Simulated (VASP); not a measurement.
All values below come from PBE GGA with D4 dispersion, VASP's PBE PAW potentials (set 64) (plane waves; VASP 6.6.1).

VASP input:

File POSCAR:
```
As
1.0
  3.5368476749  -1.8949381047  -0.0533222666
  3.5368476749   1.8949381047  -0.0533222666
  2.5688770151   0.0000000000   3.0828224741
As
2
Direct
  0.2305340671   0.2305340671   0.2305340671
  0.7694659329   0.7694659329   0.7694659329
```

KPOINTS:
```
k-points along high-symmetry lines
12
Line-mode
Reciprocal
  0.000000   0.000000   0.000000 ! GAMMA
  0.500000   0.500000   0.500000 ! T

  0.500000   0.500000   0.500000 ! T
  0.769824   0.230176   0.500000 ! H_2

  0.500000  -0.230176   0.230176 ! H_0
  0.500000   0.000000   0.000000 ! L

  0.500000   0.000000   0.000000 ! L
  0.000000   0.000000   0.000000 ! GAMMA

  0.000000   0.000000   0.000000 ! GAMMA
  0.365088  -0.365088  -0.000000 ! S_0

  0.634912  -0.000000   0.365088 ! S_2
  0.500000  -0.000000   0.500000 ! F

  0.500000  -0.000000   0.500000 ! F
  0.000000   0.000000   0.000000 ! GAMMA
```

INCAR:
```
SYSTEM = As
PREC = Accurate; ENCUT = 520; LREAL = F
LASPH = T; ICHARG = 11
EDIFF = 1E-7; NELM = 100; ALGO = Normal
LMAXMIX = 4
ISMEAR = 0; SIGMA = 0.05
GGA = PE; IVDW = 13
LWAVE = F; LCHARG = F; LORBIT = 11
```

POTCAR, in this order: As (PBE.64 set). Program: vasp_std. Read from the step before: CHGCAR.

Output

### OSZICAR
```
       N       E                     dE             d eps       ncg     rms          rms(c)
DAV:   1     0.335259261356E+02    0.33526E+02   -0.43599E+03  1512   0.919E+02
DAV:   2    -0.571244862014E+01   -0.39238E+02   -0.37793E+02  2453   0.123E+02
DAV:   3    -0.685815717803E+01   -0.11457E+01   -0.11239E+01  1769   0.252E+01
DAV:   4    -0.686398315822E+01   -0.58260E-02   -0.58229E-02  1991   0.179E+00
DAV:   5    -0.686399701238E+01   -0.13854E-04   -0.13853E-04  1717   0.808E-02
DAV:   6    -0.686399707330E+01   -0.60917E-07   -0.61410E-07  1995   0.497E-03
   1 F= -.77918902E+01 E0= -.77913200E+01  d E =-.114047E-02
```

OUTCAR:
```
 val. band max:        5.4688095396   @ k =   0.5736   0.4264   0.5000

 cond. band min:       5.6344218585   @ k =   0.5491   0.4509   0.5000



 k-point     1 :       0.0000    0.0000    0.0000
  band No.  band energies     occupation
      1      -9.3784      2.00000
      2       0.1501      2.00000
      3       3.3635      2.00000
      4       3.6499      2.00000
      5       3.6499      2.00000
      6       7.8665      0.00000
      7       8.8637      0.00000
      8       8.8637      0.00000
      9      12.2040      0.00000

 k-point     2 :       0.0455    0.0455    0.0455
  band No.  band energies     occupation
      1      -9.3568      2.00000
      2      -0.0006      2.00000
      3       3.4706      2.00000
      4       3.6527      2.00000
      5       3.6527      2.00000
      6       7.8654      0.00000
      7       8.7858      0.00000
      8       8.7858      0.00000
      9      12.2420      0.00000

 k-point     3 :       0.0909    0.0909    0.0909
  band No.  band energies     occupation
      1      -9.2920      2.00000
      2      -0.3934      2.00000
      3       3.6616      2.00000
      4       3.6616      2.00000
      5       3.7320      2.00000
      6       7.8618      0.00000
      7       8.5695      0.00000
      8       8.5695      0.00000
      9      12.3041      0.00000

 k-point     4 :       0.1364    0.1364    0.1364
  band No.  band energies     occupation
      1      -9.1853      2.00000
      2      -0.9248      2.00000
      3       3.6777      2.00000
      4       3.6777      2.00000
      5       4.0434      2.00000
      6       7.8520      0.00000
      7       8.2564      0.00000
      8       8.2564      0.00000
      9      12.0907      0.00000

 k-point     5 :       0.1818    0.1818    0.1818
  band No.  band energies     occupation
      1      -9.0383      2.00000
      2      -1.5201      2.00000
      3       3.7026      2.00000
      4       3.7026      2.00000
...
```

The density is held fixed in this step, so its total energy and stress have no physical meaning.

The crystal is elemental As in the A7 structure. It was relaxed first. It comes out metallic, with no band gap, so the "val. band max" and "cond. band min" lines don't mark the edges of a real gap.
